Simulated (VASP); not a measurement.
A convergence study with VASP on BN (zinc blende): one setting is varied, all else stays as given below, so the limit is that of these other settings. Each run relaxes cell and ions from the cell shown.

```yaml
crystal:
  lattice:
    - [0.00000, 1.80750, 1.80750]
    - [1.80750, 0.00000, 1.80750]
    - [1.80750, 1.80750, 0.00000]
  atoms:
    - { symbol: B, position: [0.00000, 0.00000, 0.00000] }
    - { symbol: N, position: [0.25000, 0.25000, 0.25000] }
```

Calculation: LDA (Ceperley-Alder, Perdew-Zunger), VASP's LDA PAW potentials (set 64) (plane waves; VASP 6.6.1). The tightest run used: 700 eV cut-off, 17×17×17 Γ-centred mesh, Gaussian smearing of 0.050 eV, potentials B N.

Gaps are read on the run's mesh, which can miss a band edge.

```tsv
setting	relaxed volume (Å³/atom)	E (eV/atom)	gap on the mesh (eV)	irreducible k-points
2×2×2 mesh	6.092	-8.5154	3.856	3
3×3×3 mesh	5.797	-9.5216	5.533	4
4×4×4 mesh	5.758	-9.6726	4.345	8
```

Question: These are the cheaper rows. Estimate the results at 17×17×17 mesh, and how far the last row shown lies from them.

Answer: 
```
quantity                  tightest run  last row shown is off by
------------------------  ------------  ------------------------
relaxed volume (Å³/atom)         5.748                     0.010
E (eV/atom)                    -9.7102                    0.0377
gap on the mesh (eV)             4.421                    -0.077
```

The gap of the tightest run is no converged limit: the conduction-band minimum lies at X, which the Γ-centred 4×4×4 mesh holds and the odd 17×17×17 mesh misses, so the denser mesh reads the gap too wide.

The compound is BN in the zinc blende structure.
